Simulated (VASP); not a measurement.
# GeOs3 (Pm-3m) in VASP: reference runs

Aim: a first look at GeOs3 with PBE, on the cell as given.

All numbers are computed with VASP 6.6.1; they aren't measurements. Logs are shortened: lines on timing, memory, paths and dates and some standing lists are left out, and cuts for length are marked.

### Step 1. Starting point

Symmetry: Pm-3m, No. 221, cubic system. The conventional cell has a = 4.027 Å, b = 4.027 Å, c = 4.027 Å, α = 90.00°, β = 90.00°, γ = 90.00°. Ge (site symmetry m-3m) is surrounded by 12 Os at 2.85 Å. Around Os (site symmetry 4/mmm) lie 4 Ge at 2.85 Å and 8 Os at 2.85 Å.

The cell was built by a generator and needn't be a form met in nature.

### Step 2. Single point, PBE

File INCAR:

```
  PREC = Accurate
  ENCUT = 520
  EDIFF = 1E-7
  ISMEAR = -1
  SIGMA = 0.05
  LREAL = F
  LASPH = T
  NELM = 100
  ALGO = Normal
  ISIF = 2
  LWAVE = F
  LCHARG = T
  GGA = PE
  LELF = T
  LVHAR = T
  NBANDS = 27
```

File KPOINTS:

```
Automatic mesh
0
Gamma
  7 7 7
```

File POSCAR:

```
GeOs3
1.0
    4.0271502400      0.0000000000      0.0000000000
    0.0000000000      4.0271502400      0.0000000000
    0.0000000000      0.0000000000      4.0271502400
Ge Os
1 3
Direct
    0.0000000000      0.0000000000      0.0000000000
    0.0000000000      0.5000000000      0.5000000000
    0.5000000000      0.0000000000      0.5000000000
    0.5000000000      0.5000000000      0.0000000000
```

Potentials or basis: VASP PAW PBE potentials, release 64 (Ge_d, Os).

Command:

```
$ cat potpaw_PBE.64/Ge_d/POTCAR potpaw_PBE.64/Os/POTCAR > POTCAR
$ mpirun -np 1 vasp_std > vasp.out
```

OUTCAR:

```text
PREC = Accurate
   ENCUT = 520
   EDIFF = 1E-7
   ISMEAR = -1
   LREAL = F
   LASPH = T
   NELM = 100
   ISIF = 2
   GGA = PE

 ion  position               nearest neighbor table
   1  0.000  0.000  0.000-   2 2.85   3 2.85   4 2.85   2 2.85   3 2.85   2 2.85   4 2.85   2 2.85
                             3 2.85   4 2.85   3 2.85   4 2.85
   2  0.000  0.500  0.500-   1 2.85   3 2.85   4 2.85   1 2.85   4 2.85   1 2.85   3 2.85   1 2.85
                             3 2.85   4 2.85   4 2.85   3 2.85
   3  0.500  0.000  0.500-   1 2.85   2 2.85   4 2.85   1 2.85   4 2.85   2 2.85   4 2.85   4 2.85
                             1 2.85   2 2.85   1 2.85   2 2.85
   4  0.500  0.500  0.000-   1 2.85   2 2.85   3 2.85   2 2.85   3 2.85   1 2.85   3 2.85   3 2.85
                             1 2.85   2 2.85   2 2.85   1 2.85

  LATTYP: Found a simple cubic cell.
 ALAT       =     4.0271502400

  Lattice vectors:

 A1 = (   4.0271502400,   0.0000000000,   0.0000000000)
 A2 = (   0.0000000000,   4.0271502400,   0.0000000000)
 A3 = (   0.0000000000,   0.0000000000,   4.0271502400)

Analysis of symmetry for initial positions (statically):
=====================================================================
 Subroutine PRICEL returns:
 Original cell was already a primitive cell.

 Routine SETGRP: Setting up the symmetry group for a
 simple cubic supercell.

 Subroutine GETGRP returns: Found 48 space group operations
 (whereof 48 operations were pure point group operations)
 out of a pool of 48 trial point group operations.

The static configuration has the point symmetry O_h .

Analysis of symmetry for dynamics (positions and initial velocities):
=====================================================================
 Subroutine PRICEL returns:
 Original cell was already a primitive cell.

 Routine SETGRP: Setting up the symmetry group for a
 simple cubic supercell.

 Subroutine GETGRP returns: Found 48 space group operations
 (whereof 48 operations were pure point group operations)
 out of a pool of 48 trial point group operations.

The dynamic configuration has the point symmetry O_h .

 Subroutine INISYM returns: Found 48 space group operations
 (whereof 48 operations are pure point group operations),
 and found     1 'primitive' translations

----------------------------------------------------------------------------------------

                                     Primitive cell

  volume of cell :      65.3121

  direct lattice vectors                    reciprocal lattice vectors
     4.027150240  0.000000000  0.000000000     0.248314550  0.000000000  0.000000000
     0.000000000  4.027150240  0.000000000     0.000000000  0.248314550  0.000000000
     0.000000000  0.000000000  4.027150240     0.000000000  0.000000000  0.248314550

  length of vectors
     4.027150240  4.027150240  4.027150240     0.248314550  0.248314550  0.248314550

  position of ions in fractional coordinates (direct lattice)
     0.000000000  0.000000000  0.000000000
     0.000000000  0.500000000  0.500000000
     0.500000000  0.000000000  0.500000000
     0.500000000  0.500000000  0.000000000

  ion indices of the primitive-cell ions
   primitive index   ion index
                 1           1
                 2           2
                 3           3
                 4           4

----------------------------------------------------------------------------------------

 KPOINTS: Automatic mesh

Automatic generation of k-mesh.
 Grid dimensions read from file:
 generate k-points for:    7    7    7

 Generating k-lattice:

  Cartesian coordinates                     Fractional coordinates (reciprocal lattice)
     0.035473507  0.000000000  0.000000000     0.142857143  0.000000000  0.000000000
     0.000000000  0.035473507  0.000000000     0.000000000  0.142857143  0.000000000
     0.000000000  0.000000000  0.035473507     0.000000000  0.000000000  0.142857143

  Length of vectors
     0.035473507  0.035473507  0.035473507

  Shift w.r.t. Gamma in fractional coordinates (k-lattice)
     0.000000000  0.000000000  0.000000000

 Subroutine IBZKPT returns following result:
 ===========================================

 Found     20 irreducible k-points:

 Following reciprocal coordinates:
            Coordinates               Weight
  0.000000  0.000000  0.000000      1.000000
  0.142857  0.000000  0.000000      6.000000
  0.285714  0.000000  0.000000      6.000000
  0.428571  0.000000  0.000000      6.000000
  0.142857  0.142857  0.000000     12.000000
  0.285714  0.142857  0.000000     24.000000
[... 12 lines left out ...]
  0.428571  0.428571  0.285714     24.000000
  0.428571  0.428571  0.428571      8.000000
   k-points           NKPTS =     20   k-points in BZ     NKDIM =     20   number of bands    NBANDS=     27
   number of dos      NEDOS =    301   number of ions     NIONS =      4
   total plane-waves  NPLWV =  27000
   dimension x,y,z NGX =    30 NGY =   30 NGZ =   30
   dimension x,y,z NGXF=    60 NGYF=   60 NGZF=   60
   ions per type =               1   3
   NGX,Y,Z   is equivalent  to a cutoff of  12.38, 12.38, 12.38 a.u.
   NGXF,Y,Z  is equivalent  to a cutoff of  24.77, 24.77, 24.77 a.u.
 SYSTEM =  unknown system
   PREC   = accura    normal or accurate (medium, high low for compatibility)
   ISTART =      0    job   : 0-new  1-cont  2-samecut
   ICHARG =      2    charge: 1-file 2-atom 10-const
   ISPIN  =      1    spin polarized calculation?
   LNONCOLLINEAR =      F non collinear calculations
   LSORBIT =      F    spin-orbit coupling
   LASPH  =      T    aspherical Exc in radial PAW
   ENCUT  =  520.0 eV  38.22 Ry    6.18 a.u.   7.49  7.49  7.49*2*pi/ulx,y,z
   NELM   =    100;   NELMIN=  2; NELMDL= -5     # of ELM steps
   EDIFF  = 0.1E-06   stopping-criterion for ELM
   LREAL  =      F    real-space projection
   EDIFFG = 0.1E-05   stopping-criterion for IOM
   NSW    =      0    number of steps for IOM
   IBRION =     -1    ionic relax: 0-MD 1-quasi-New 2-CG
   NFREE  =      0    steps in history (QN), initial steepest desc. (CG)
   ISIF   =      2    stress and relaxation
   ISYM   =      2    0-nonsym 1-usesym 2-fastsym
   POTIM  = 0.5000    time-step for ionic-motion
   TEBEG  =    0.0;   TEEND  =   0.0 temperature during run
   PSTRESS=    0.0 pullay stress
   NELECT =      38.0000    total number of electrons
   NUPDOWN=      -1.0000    fix difference up-down
   EMIN   =  10.00;   EMAX   =-10.00  energy-range for DOS
   EFERMI =   0.00;   METHOD = LEGACY
   ISMEAR =    -1;   SIGMA  =   0.05  broadening in eV -4-tet -1-fermi 0-gaus
   EFERMI_NEDOS =   21; number of points for ismear=-14 and -15
   IALGO  =     38    algorithm
   IMIX   =      4    mixing-type and parameters
     AMIX     =   0.40;   BMIX     =  1.00
     AMIX_MAG =   1.60;   BMIX_MAG =  1.00
  volume/ion in A,a.u.               =      16.33       110.19
  Fermi-wavevector in a.u.,A,eV,Ry     =   1.366695  2.582679 25.413704  1.867855
  Thomas-Fermi vector in A             =   2.492813
   LORBIT       =      0    0 simple, 1 ext, 2 COOP (PROOUT), +10 PAW based schemes
   GGA     = PE    functional components
   LHFCALC =     F    Hartree Fock is set to
   AEXX    =    0.0000 exact exchange contribution
   IVDW    =     0    specifies the selected vdW correction
   LEPSILON=     F    determine dielectric tensor
   LRPA    =     F    only Hartree local field effects (RPA)
 non-spin polarized calculation
  energy-cutoff  :      520.00
  volume of cell :       65.31
 maximum number of plane-waves:      1791
 NGX is ok and might be reduce to    30
   NGX = 15   NGY = 15   NGZ = 15

 number of electron      37.9999959 magnetization

 Free energy of the ion-electron system (eV)
  ---------------------------------------------------
  ext. energy  EPLUGINS =         0.00000000
  ---------------------------------------------------
  free energy    TOTEN  =       -35.18603960 eV

  energy without entropy =      -35.11195698  energy(sigma->0) =      -35.14899829

 E-fermi :   7.4041     XC(G=0): -12.8856

 val. band max:        7.3928591554   @ k =   0.4286   0.4286   0.4286
 cond. band min:       7.4493001048   @ k =   0.4286   0.4286   0.1429
 fundamental gap:      0.0564409494
 Fermi energy:         7.4040837271

 k-point     1 :       0.0000    0.0000    0.0000
  band No.  band energies     occupation
      1     -17.4375      2.00000
      2     -17.4375      2.00000
      3     -17.4372      2.00000
      4     -17.4372      2.00000
      5     -17.4372      2.00000
      6      -4.1102      2.00000
[... 19 lines left out ...]
     26      15.0322      0.00000
     27      15.0322      0.00000

 k-point     2 :       0.1429    0.0000    0.0000
  band No.  band energies     occupation
      1     -17.4372      2.00000
      2     -17.4370      2.00000
      3     -17.4367      2.00000
      4     -17.4367      2.00000
      5     -17.4362      2.00000
      6      -3.9002      2.00000
[... 19 lines left out ...]
     26      13.7525      0.00000
     27      15.3678      0.00000

 k-point     3 :       0.2857    0.0000    0.0000
  band No.  band energies     occupation
      1     -17.4370      2.00000
      2     -17.4358      2.00000
      3     -17.4354      2.00000
      4     -17.4354      2.00000
      5     -17.4332      2.00000
      6      -3.3127      2.00000
[... 19 lines left out ...]
     26      14.2906      0.00000
     27      15.1847      0.00000

 k-point     4 :       0.4286    0.0000    0.0000
  band No.  band energies     occupation
      1     -17.4369      2.00000
      2     -17.4349      2.00000
      3     -17.4344      2.00000
      4     -17.4344      2.00000
      5     -17.4308      2.00000
      6      -2.5768      2.00000
[... 19 lines left out ...]
     26      14.0806      0.00000
     27      14.0806      0.00000
[... 396 lines left out ...]
      4     -17.4303      2.00000
      5     -17.4283      2.00000
      6      -2.0412      2.00000
[... 19 lines left out ...]
     26      13.0831      0.00000
     27      14.1458      0.00000

 k-point    19 :       0.4286    0.4286    0.2857
  band No.  band energies     occupation
      1     -17.4388      2.00000
      2     -17.4374      2.00000
      3     -17.4373      2.00000
      4     -17.4296      2.00000
      5     -17.4275      2.00000
      6      -2.0195      2.00000
[... 19 lines left out ...]
     26      13.4236      0.00000
     27      13.4564      0.00000

 k-point    20 :       0.4286    0.4286    0.4286
  band No.  band energies     occupation
      1     -17.4390      2.00000
      2     -17.4390      2.00000
      3     -17.4389      2.00000
      4     -17.4280      2.00000
      5     -17.4280      2.00000
      6      -2.1460      2.00000
[... 19 lines left out ...]
     26      13.2272      0.00000
     27      13.2272      0.00000

------------------------ aborting loop because EDIFF is reached ----------------------------------------

  FORCE on cell =-STRESS in cart. coord.  units (eV):
  Direction    XX          YY          ZZ          XY          YZ          ZX
  --------------------------------------------------------------------------------------
  -------------------------------------------------------------------------------------
  Total      -10.1807822    -10.1807822    -10.1807822      0.0000000      0.0000000      0.0000000
  in kB     -249.7458216   -249.7458216   -249.7458216      0.0000000      0.0000000      0.0000000
  external PRESSURE =    -249.7458216 kB  Pullay stress =       0.0000000 kB

 VOLUME and BASIS-vectors are now :
 -----------------------------------------------------------------------------
  energy-cutoff  :      520.00
  volume of cell :       65.31
      direct lattice vectors                 reciprocal lattice vectors
     4.027150240  0.000000000  0.000000000     0.248314550  0.000000000  0.000000000
     0.000000000  4.027150240  0.000000000     0.000000000  0.248314550  0.000000000
     0.000000000  0.000000000  4.027150240     0.000000000  0.000000000  0.248314550

 POSITION                                       TOTAL-FORCE (eV/Angst)
 -----------------------------------------------------------------------------------
      0.00000      0.00000      0.00000         0.000000      0.000000      0.000000
      0.00000      2.01358      2.01358         0.000000      0.000000      0.000000
      2.01358      0.00000      2.01358         0.000000      0.000000      0.000000
      2.01358      2.01358      0.00000         0.000000      0.000000      0.000000
 -----------------------------------------------------------------------------------
    total drift:                                0.000000      0.000000     -0.000000

  FREE ENERGIE OF THE ION-ELECTRON SYSTEM (eV)
  ---------------------------------------------------
  free  energy   TOTEN  =       -35.1860396004 eV

  energy  without entropy=      -35.1119569767  energy(sigma->0) =      -35.14899829
```

Run time: 71 s. Hardware: 1 thread of AMD EPYC, shared host; peak memory 0.15 GiB.

Results:

```yaml
Free_energy: -35.1860 eV
Pressure: -25.0 GPa
Band_gap_on_the_k_mesh: none (metal or under the smearing width)
```

Caveat: so large a pressure means that the cell lies far from this level's equilibrium, or that cutoff or potentials fall short.
